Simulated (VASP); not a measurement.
Calculation: PBEsol GGA, VASP's PBE PAW potentials (set 64) (plane waves; VASP).

A VASP calculation is set up with these files.

POSCAR:
```
HfTe
1
    0.0000000000     2.8744976054     2.8744976054
    2.8744976054     0.0000000000     2.8744976054
    2.8744976054     2.8744976054     0.0000000000
Hf Te
1 1
Direct
  0.0000000000   0.0000000000   0.0000000000
  0.5000000000   0.5000000000   0.5000000000
```

INCAR:
```
# general
SYSTEM   =  HfTe
PREC     =  Accurate
ENCUT    =  400
LREAL    =  .FALSE.
LASPH    =  .TRUE.
ICHARG   =  11

# electronic loop
EDIFF    =  1E-7
NELM     =  100
ALGO     =  Normal
LMAXMIX  =  6

# smearing
ISMEAR   =  0
SIGMA    =  0.05

# functional
GGA      =  PS

# output
LWAVE    =  .FALSE.
LCHARG   =  .FALSE.
LORBIT   =  11
```

File KPOINTS:
```
k-points along high-symmetry lines
15
Line-mode
Reciprocal
  0.000000   0.000000   0.000000 ! GAMMA
  0.500000   0.000000   0.500000 ! X

  0.500000   0.000000   0.500000 ! X
  0.625000   0.250000   0.625000 ! U

  0.375000   0.375000   0.750000 ! K
  0.000000   0.000000   0.000000 ! GAMMA

  0.000000   0.000000   0.000000 ! GAMMA
  0.500000   0.500000   0.500000 ! L

  0.500000   0.500000   0.500000 ! L
  0.500000   0.250000   0.750000 ! W

  0.500000   0.250000   0.750000 ! W
  0.500000   0.000000   0.500000 ! X
```

POTCAR, in this order: Hf_pv Te (PBE.64 set). Program: vasp_std. Read from the step before: CHGCAR.

The resulting files:

**OSZICAR**
```
       N       E                     dE             d eps       ncg     rms          rms(c)
DAV:   1     0.365688998377E+02    0.36569E+02   -0.69793E+03  2232   0.951E+02
DAV:   2    -0.109994564123E+02   -0.47568E+02   -0.43937E+02  2764   0.186E+02
DAV:   3    -0.129959504499E+02   -0.19965E+01   -0.19398E+01  2748   0.301E+01
DAV:   4    -0.130826517823E+02   -0.86701E-01   -0.74580E-01  2612   0.473E+00
DAV:   5    -0.130847079931E+02   -0.20562E-02   -0.20474E-02  2856   0.684E-01
DAV:   6    -0.130847588387E+02   -0.50846E-04   -0.50837E-04  2736   0.967E-02
DAV:   7    -0.130847602559E+02   -0.14172E-05   -0.14172E-05  2900   0.130E-02
DAV:   8    -0.130847603051E+02   -0.49245E-07   -0.49009E-07  2100   0.179E-03
   1 F= -.13084760E+02 E0= -.13082886E+02  d E =-.374885E-02
```

OUTCAR:
```
 val. band max:        7.9134727147   @ k =   0.0804   0.0804   0.1607

 cond. band min:       7.9290113924   @ k =   0.0714   0.0000   0.0714



 k-point     1 :       0.0000    0.0000    0.0000
  band No.  band energies     occupation
      1     -23.5858      2.00000
      2     -23.5858      2.00000
      3     -23.5858      2.00000
      4      -6.0492      2.00000
      5       6.2767      2.00000
      6       6.2767      2.00000
      7       6.2767      2.00000
      8       7.2628      2.00000
      9       7.2628      2.00000
     10       7.2628      2.00000
     11       7.8877      1.60459
     12       7.8877      1.60459

 k-point     2 :       0.0357    0.0000    0.0357
  band No.  band energies     occupation
      1     -23.5866      2.00000
      2     -23.5861      2.00000
      3     -23.5861      2.00000
      4      -6.0283      2.00000
      5       5.9439      2.00000
      6       6.1594      2.00000
      7       6.1594      2.00000
      8       7.2295      2.00000
      9       7.4124      2.00000
     10       7.4124      2.00000
     11       7.8981      1.42148
     12       8.1419      0.00000

 k-point     3 :       0.0714    0.0000    0.0714
  band No.  band energies     occupation
      1     -23.5890      2.00000
      2     -23.5871      2.00000
      3     -23.5871      2.00000
      4      -5.9662      2.00000
      5       5.2968      2.00000
      6       5.9205      2.00000
      7       5.9205      2.00000
      8       7.1343      2.00000
      9       7.7460      2.00000
     10       7.7460      2.00000
     11       7.9290      0.74930
     12       8.5327      0.00000

 k-point     4 :       0.1071    0.0000    0.1071
  band No.  band energies     occupation
      1     -23.5928      2.00000
      2     -23.5887      2.00000
      3     -23.5887      2.00000
      4      -5.8665      2.00000
      5       4.6120      2.00000
      6       5.6675      2.00000
      7       5.6675      2.00000
...
```

The density is held fixed in this step, so its total energy and stress have no physical meaning. The bands are those of a metal: the printed valence band maximum and conduction band minimum are only the levels on either side of a Fermi level found from the k-points of the path, and there is no gap between them. Unless said otherwise, spin-orbit coupling is left out, though it shifts the bands of the heavy elements here.

The structure was generated: HfTe was put into the rock salt type (Fm-3m), which need not be its known phase. It was relaxed first, which changed the volume by -39 %. VASP warned that the highest band is occupied, so more bands are needed.
